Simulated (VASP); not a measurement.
# A VASP study of LiVO2 (PBEsol + U): structure first, properties next

Aim: relax LiVO2, then compute properties on the relaxed cell. The steps: magnetic order: ferromagnetic, magnetic order: antiferromagnetic, q = (0, 0, 1/2), magnetic order: antiferromagnetic, q = (1/2, 1/2, 1/2), magnetic order: antiferromagnetic, q = (1/2, 1/2, 0), the orders side by side, full relaxation (PBEsol + U), second relaxation, single point with fields (PBEsol + U), band structure (PBEsol + U), total and projected DOS (PBEsol + U), vibrations at Γ (PBEsol + U), optical spectrum (PBEsol + U), field gradients at the nuclei (PBEsol + U) and relaxing the atoms (PBEsol + U), changed input. The start is a cell from a database of measured crystal structures.

Calculated with VASP 6.6.1; PBEsol, DFT+U (V d 4 eV), spin-polarised from a ferromagnetic start (one magnetic atom a cell); plane waves and PAW (Li_sv, V_sv, O), in the first sound run; inputs show where later runs differ.

## (1) Starting point

It takes space group R-3m (No. 166, trigonal). Conventional cell: a = 2.837 Å, b = 2.837 Å, c = 14.773 Å, α = 90.00°, β = 90.00°, γ = 120.00°. Nearest to Li lie 6 O at 2.12 Å. V has 6 O at 1.98 Å nearest. Nearest to O lie 3 V at 1.98 Å and 3 Li at 2.12 Å. Farther neighbours and most contacts between anions are not listed.

## (2) Magnetic order: ferromagnetic

The properties of a magnet depend on its order, so a few collinear patterns are compared first on the cell as listed, beginning with all moments parallel. PBEsol restores the gradient expansion of exchange and is tuned for the cells of solids. A Hubbard U penalises fractional filling of the localised shell, which semilocal functionals favour.

File INCAR:

```
SYSTEM = LiVO2
PREC = Accurate
ENCUT = 650
EDIFF = 1E-06
NELM = 100
ISMEAR = 0
SIGMA = 0.05
LREAL = .FALSE.
ALGO = Normal
GGA = PS
NBANDS = 24
ISPIN = 2
MAGMOM = 0 2 0 0
LDAU = .TRUE.
LDAUTYPE = 2
LDAUL = -1 2 -1
LDAUU = 0 4 0
LDAUJ = 0 0 0
LDAUPRINT = 1
LASPH = .TRUE.
LMAXMIX = 4
LORBIT = 11
LWAVE = .FALSE.
LCHARG = .FALSE.
KPAR = 8
ISIF = 2
```

File POSCAR:

```
LiVO2
1.0
   -2.8373000000      0.0000000000      0.0000000000
    1.4186500000     -2.4571738782      0.0000000000
    1.4186500000      0.8190579594      4.9244666667
Li V O
1 1 2
Direct
    0.0000000000      0.0000000000      0.0000000000
    0.0000000000      0.5000000000      0.5000000000
    0.4836000000      0.2418000000      0.7254000000
    0.5164000000      0.7582000000      0.2746000000
```

File KPOINTS:

```
Automatic mesh
0
Gamma
9 9 9
0 0 0
```

The projector-augmented-wave data sets are Li_sv, V_sv and O (PBE family, release 64).

On the command line:

```
mpirun -np 8 vasp_std
```

The program printed:

```text
[banner, memory and clock lines left out]
running    8 mpi-ranks, on    1 nodes
 distrk:  each k-point on    1 cores,    8 groups
 distr:  one band on    1 cores,    1 groups

 POSCAR found type information on POSCAR LiV O
 POSCAR found :  3 types and       4 ions
|                                                                             |
|           W    W    AA    RRRRR   N    N  II  N    N   GGGG   !!!           |
|           W    W   A  A   R    R  NN   N  II  NN   N  G    G  !!!           |
|           W    W  A    A  R    R  N N  N  II  N N  N  G       !!!           |
|           W WW W  AAAAAA  RRRRR   N  N N  II  N  N N  G  GGG   !            |
|           WW  WW  A    A  R   R   N   NN  II  N   NN  G    G                |
|           W    W  A    A  R    R  N    N  II  N    N   GGGG   !!!           |
|                                                                             |
|     For optimal performance we recommend to set                             |
|       NCORE = 2 up to number-of-cores-per-socket                            |
|     NCORE specifies how many cores store one orbital (NPAR=cpu/NCORE).      |
|     This setting can greatly improve the performance of VASP for DFT.       |
|     The default, NCORE=1 might be grossly inefficient on modern             |
|     multi-core architectures or massively parallel machines. Do your        |
|     Unfortunately you need to use the default for GW and RPA                |
|     calculations (for HF NCORE is supported but not extensively tested      |
|     yet).                                                                   |
|                                                                             |

|                                                                             |
|               ----> ADVICE to this user running VASP <----                  |
|                                                                             |
|     You enforced a specific xc type in the INCAR file but a different       |
|     [... a line on the potential file left out ...]
|     I HOPE YOU KNOW WHAT YOU ARE DOING!                                     |
|                                                                             |

 LDA part: xc-table for (Slater+PW92), standard interpolation
 POSCAR, INCAR and KPOINTS ok, starting setup
 FFT: planning ... GRIDC
 FFT: planning ... GRID_SOFT
 FFT: planning ... GRID
 WAVECAR not read
 entering main loop
       N       E                     dE             d eps       ncg     rms          rms(c)
DAV:   1     0.318714201561E+03    0.31871E+03   -0.17601E+04  8160   0.151E+03
DAV:   2    -0.176533611330E+02   -0.33637E+03   -0.32023E+03  9432   0.422E+02
DAV:   3    -0.331089588148E+02   -0.15456E+02   -0.15308E+02 10032   0.979E+01
DAV:   4    -0.334605567505E+02   -0.35160E+00   -0.35106E+00 10744   0.131E+01
DAV:   5    -0.334641719100E+02   -0.36152E-02   -0.36149E-02  9680   0.131E+00    0.306E+01
DAV:   6    -0.279276267598E+02    0.55365E+01   -0.26848E+01  9720   0.522E+01    0.126E+01
DAV:   7    -0.278775109844E+02    0.50116E-01   -0.57086E+00  8744   0.238E+01    0.105E+01
DAV:   8    -0.281278490875E+02   -0.25034E+00   -0.21394E+00 10272   0.574E+00    0.493E+00
DAV:   9    -0.281951478933E+02   -0.67299E-01   -0.24538E-01  9888   0.309E+00    0.142E+00
DAV:  10    -0.282449806119E+02   -0.49833E-01   -0.73735E-02 10064   0.189E+00    0.800E-01
DAV:  11    -0.282621627800E+02   -0.17182E-01   -0.30730E-02  8616   0.864E-01    0.314E-01
DAV:  12    -0.282660514833E+02   -0.38887E-02   -0.22594E-03  9936   0.346E-01    0.151E-01
DAV:  13    -0.282667088945E+02   -0.65741E-03   -0.96941E-04  9080   0.187E-01    0.896E-02
DAV:  14    -0.282668395763E+02   -0.13068E-03   -0.12579E-04  9528   0.827E-02    0.348E-02
DAV:  15    -0.282668492867E+02   -0.97104E-05   -0.13102E-05  9720   0.307E-02    0.187E-02
DAV:  16    -0.282668543717E+02   -0.50850E-05   -0.38474E-06  8936   0.151E-02    0.730E-03
DAV:  17    -0.282668553024E+02   -0.93065E-06   -0.22966E-06  6984   0.902E-03
   1 F= -.28266855E+02 E0= -.28266855E+02  d E =-.980559E-39  mag=     2.0000
```

Wall time 13 s (8 MPI ranks of Intel Xeon 6975P-C (Granite Rapids), shared host); peak memory 2.4 GiB; 1.7 min of CPU time.

Lines that name or quote the potential files are left out of all logs, and their timing lines are given in words.

OUTCAR, selected parts (step 2):

```text
ion  position               nearest neighbor table
   1  0.000  0.000  0.000-   4 2.12   3 2.12   4 2.12   3 2.12   4 2.12   3 2.12
   2  0.000  0.500  0.500-   4 1.98   3 1.98   4 1.98   3 1.98   4 1.98   3 1.98
   3  0.484  0.242  0.725-   2 1.98   2 1.98   2 1.98   1 2.12   1 2.12   1 2.12
   4  0.516  0.758  0.275-   2 1.98   2 1.98   2 1.98   1 2.12   1 2.12   1 2.12

  LATTYP: Found a trigonal (rhomboedric) cell.
 ALAT       =     5.1897780025
 COS(alpha) =     0.8505544600

 Subroutine GETGRP returns: Found 12 space group operations
 (whereof 12 operations were pure point group operations)

The static configuration has the point symmetry D_3d.

 Found     85 irreducible k-points:

   k-points           NKPTS =     85   k-points in BZ     NKDIM =     85   number of bands    NBANDS=     24

   dimension x,y,z NGX =    24 NGY =   24 NGZ =   48
   dimension x,y,z NGXF=    48 NGYF=   48 NGZF=   96

   ENCUT  =  650.0 eV  47.77 Ry    6.91 a.u.   5.90  5.90 10.79*2*pi/ulx,y,z

   NELECT =      28.0000    total number of electrons

 k-points in reciprocal lattice and weights: Automatic mesh
   0.00000000  0.00000000  0.00000000       0.001
   0.11111111  0.00000000  0.00000000       0.008
   0.22222222  0.00000000  0.00000000       0.008
   0.33333333  0.00000000  0.00000000       0.008
   0.44444444  0.00000000  0.00000000       0.008
   0.00000000  0.11111111  0.00000000       0.008
   0.11111111  0.11111111  0.00000000       0.016
   0.22222222  0.11111111  0.00000000       0.016
   0.33333333  0.11111111  0.00000000       0.016
[...]
0.00000000  0.00000000  0.44444444       0.003
   0.11111111  0.00000000  0.44444444       0.008

atom =   2  type =  2  l = 2

 onsite density matrix

spin component  1

  0.6390 -0.0000 -0.0000 -0.3234  0.0000
 -0.0000  0.5337 -0.0000  0.0000 -0.3234
 -0.0000 -0.0000  0.1179  0.0000  0.0000
 -0.3234  0.0000  0.0000  0.5337  0.0000
  0.0000 -0.3234  0.0000  0.0000  0.6390

spin component  2

  0.1161  0.0000 -0.0000  0.0758 -0.0000
  0.0000  0.1586  0.0000  0.0000  0.0758
 -0.0000  0.0000  0.0657  0.0000  0.0000
  0.0758  0.0000  0.0000  0.1586 -0.0000
 -0.0000  0.0758  0.0000 -0.0000  0.1161

 occupancies and eigenvectors

  o =  0.0586  v =  0.0000  0.0000  0.0000  0.0000  0.0000 -0.7967  0.0000 -0.0000  0.6043 -0.0000      0.0000  0.0000  0.0000  0.0000  0.0000  0.0000  0.0000  0.0000  0.0000  0.0000
  o =  0.0586  v =  0.0000  0.0000  0.0000  0.0000  0.0000  0.0000 -0.6043 -0.0000 -0.0000  0.7967      0.0000  0.0000  0.0000  0.0000  0.0000  0.0000  0.0000  0.0000  0.0000  0.0000
  o =  0.0657  v =  0.0000  0.0000  0.0000  0.0000  0.0000  0.0000 -0.0000  1.0000  0.0000  0.0000      0.0000  0.0000  0.0000  0.0000  0.0000  0.0000  0.0000  0.0000  0.0000  0.0000
  o =  0.1179  v =  0.0000  0.0000 -1.0000  0.0000  0.0000  0.0000  0.0000  0.0000  0.0000  0.0000      0.0000  0.0000  0.0000  0.0000  0.0000  0.0000  0.0000  0.0000  0.0000  0.0000
  o =  0.2161  v =  0.0000  0.0000  0.0000  0.0000  0.0000 -0.6043  0.0000  0.0000 -0.7967  0.0000      0.0000  0.0000  0.0000  0.0000  0.0000  0.0000  0.0000  0.0000  0.0000  0.0000
  o =  0.2161  v =  0.0000  0.0000  0.0000  0.0000  0.0000  0.0000  0.7967  0.0000  0.0000  0.6043      0.0000  0.0000  0.0000  0.0000  0.0000  0.0000  0.0000  0.0000  0.0000  0.0000
  o =  0.2587  v =  0.6478  0.0000  0.0000  0.7618 -0.0000  0.0000  0.0000  0.0000  0.0000  0.0000      0.0000  0.0000  0.0000  0.0000  0.0000  0.0000  0.0000  0.0000  0.0000  0.0000
  o =  0.2587  v =  0.0000 -0.7618 -0.0000  0.0000 -0.6478  0.0000  0.0000  0.0000  0.0000  0.0000      0.0000  0.0000  0.0000  0.0000  0.0000  0.0000  0.0000  0.0000  0.0000  0.0000
  o =  0.9140  v = -0.7618  0.0000  0.0000  0.6478 -0.0000  0.0000  0.0000  0.0000  0.0000  0.0000      0.0000  0.0000  0.0000  0.0000  0.0000  0.0000  0.0000  0.0000  0.0000  0.0000
  o =  0.9140  v =  0.0000 -0.6478  0.0000  0.0000  0.7618  0.0000  0.0000  0.0000  0.0000  0.0000      0.0000  0.0000  0.0000  0.0000  0.0000  0.0000  0.0000  0.0000  0.0000  0.0000

 average (electrostatic) potential at core
       1 -56.7132       2 -73.2657       3 -68.4067       4 -68.4067

 E-fermi :   7.1766

 spin component 1
 k-point     1 :       0.0000    0.0000    0.0000
  band No.  band energies     occupation
    ...
     11       4.1004      1.00000
     12       4.6309      1.00000
     13       4.6309      1.00000
     14       5.2240      1.00000
     15       5.2240      1.00000
     16       8.8651      0.00000
     17      11.2087      0.00000
     18      11.2087      0.00000
     19      11.9502      0.00000
     20      14.1154      0.00000
    ...

 k-point     2 :       0.1111    0.0000    0.0000
  band No.  band energies     occupation
    ...
     11       3.6282      1.00000
     12       4.0684      1.00000
     13       4.2859      1.00000
     14       5.5684      1.00000
     15       5.7499      1.00000
     16       8.9115      0.00000
     17      10.8907      0.00000
     18      11.1640      0.00000
     19      12.4839      0.00000
     20      14.9432      0.00000
    ...

 k-point     3 :       0.2222    0.0000    0.0000
  band No.  band energies     occupation
    ...
     11       2.3472      1.00000
     12       3.4875      1.00000
     13       4.2286      1.00000
     14       5.6823      1.00000
     15       6.2781      1.00000
     16       8.9866      0.00000
     17      10.7933      0.00000
     18      11.1502      0.00000
     19      13.4325      0.00000
     20      16.4427      0.00000
    ...

 k-point     4 :       0.3333    0.0000    0.0000
  band No.  band energies     occupation
    ...
     11       2.3000      1.00000
     12       3.3577      1.00000
     13       3.7137      1.00000
     14       5.6091      1.00000
     15       6.5684      1.00000
     16       9.0655      0.00000
     17      11.2426      0.00000
     18      11.2856      0.00000
     19      13.7194      0.00000
     20      17.5447      0.00000
    ...

 k-point     5 :       0.4444    0.0000    0.0000
  band No.  band energies     occupation
    ...
     11       2.4555      1.00000
     12       3.2237      1.00000
     13       3.4555      1.00000
     14       5.4672      1.00000
     15       6.6987      1.00000
     16       9.1774      0.00000
     17      11.4474      0.00000
     18      11.7220      0.00000
     19      13.3730      0.00000
     20      17.9194      0.00000
    ...

 k-point     6 :       0.0000    0.1111    0.0000
  band No.  band energies     occupation
    ...
     11       3.6616      1.00000
     12       4.0408      1.00000
     13       4.2987      1.00000
     14       5.5662      1.00000
     15       5.7615      1.00000
     16       8.9083      0.00000
     17      10.8621      0.00000
     18      11.1905      0.00000
     19      12.4798      0.00000
     20      14.9119      0.00000
    ...

  Total        4.9299692      4.9299692      1.7594011      0.0000000      0.0000000      0.0000000
  in kB      230.0670584    230.0670584     82.1060380      0.0000000      0.0000000      0.0000000
  external PRESSURE =     180.7467183 kB  Pullay stress =       0.0000000 kB

  energy-cutoff  :      650.00
  volume of cell :       34.33
      direct lattice vectors                 reciprocal lattice vectors
    -2.837300000  0.000000000  0.000000000    -0.352447750 -0.203485803  0.135378450
     1.418650000 -2.457173878  0.000000000     0.000000000 -0.406971606  0.067689225
     1.418650000  0.819057959  4.924466667     0.000000000  0.000000000  0.203067676

 POSITION                                       TOTAL-FORCE (eV/Angst)
 -----------------------------------------------------------------------------------
      0.00000      0.00000      0.00000         0.000000      0.000000      0.000000
      1.41865     -0.81906      2.46223         0.000000     -0.000000      0.000000
     -0.00000      0.00000      3.57221        -0.000000      0.000000      1.256828
      0.00000     -1.63812      1.35226         0.000000     -0.000000     -1.256828
 -----------------------------------------------------------------------------------
    total drift:                                0.000000     -0.000000      0.000000

  FREE ENERGIE OF THE ION-ELECTRON SYSTEM (eV)
  ---------------------------------------------------
  free  energy   TOTEN  =       -28.2668553024 eV

  energy  without entropy=      -28.2668553024  energy(sigma->0) =      -28.26685530

 total charge
# of ion       s       p       d       tot
------------------------------------------
    1        2.017   0.057   0.000   2.074
    2        2.265   6.311   3.044  11.621
    3        1.546   3.540   0.000   5.086
    4        1.546   3.540   0.000   5.086
--------------------------------------------------
tot          7.375  13.449   3.044  23.867

 magnetization (x)
# of ion       s       p       d       tot
------------------------------------------
    1        0.000  -0.001   0.000  -0.001
    2        0.016   0.015   1.842   1.873
    3       -0.001   0.012   0.000   0.010
    4       -0.001   0.012   0.000   0.010
--------------------------------------------------
tot          0.014   0.037   1.842   1.893

[... 6 further parts left out ...]
```

The gap is read on the k-mesh alone, so it is an upper bound where the band edges lie off the mesh. Direct gaps are counted within one spin. The valence top and the conduction bottom belong to opposite spins. The PAW data sets were made with PBE, which is usual practice but a small mismatch for other functionals. At this level the cell is under a pressure of 18.1 GPa, so at these settings it is away from equilibrium.

Numbers from this step:

```yaml
scf_cycles: 17
electrons: 28
bands: 24
irreducible_k_points: 85
symmetry_operations: 12
free_energy_toten: -28.27 eV
fermi_energy: 7.177 eV
pressure: 18.07 GPa
moment_of_the_cell_from_the_last_line_of_the_log: 2 μB
metallic: no
valence_top_at_k: 0.1111, 0.4444, 0
conduction_bottom_at_k: 0.4444, 0, 0.1111
least_direct_gap_on_the_k_mesh_within_one_spin: 2.130 eV
gap_on_the_k_mesh: 2.035 eV
```

Spin moment in the PAW sphere by atom:

| atom | spin moment in the PAW sphere (μB) |
| --- | --- |
| Li1 | 0.00 |
| V2 | 1.87 |
| O3 | 0.01 |
| O4 | 0.01 |

Force by atom:

| atom | x (eV/Å) | y (eV/Å) | z (eV/Å) | size |
| --- | --- | --- | --- | --- |
| Li1 | 0.00 | 0.00 | 0.00 | 0.00 |
| V2 | 0.00 | 0.00 | 0.00 | 0.00 |
| O3 | 0.00 | 0.00 | 1.26 | 1.26 |
| O4 | 0.00 | 0.00 | -1.26 | 1.26 |

The run ends ferromagnetic with a largest moment of 1.87 μB, and the mesh shows a gap of 2.04 eV.

(Continued in part 2 of 13.)

[Lines on the potential files, build, host, timing and source positions are cut from VASP's logs without a mark.]

[Logs are printed without paths, hosts, clocks, repeated set-up lines and the standing remarks that a program may print on its own settings, such as how far it seeks lower states.]

[Hosts, paths, dates, database ids (printed as entryN), source tags and the programs' standing remarks are cut or masked in the printed files.]

[A measured line is paired with the nearest computed mode of its activity, which favours agreement.]

[In band tables of VASP the shares of atoms and orbitals are scaled to a sum of 1 inside the atoms' spheres.]
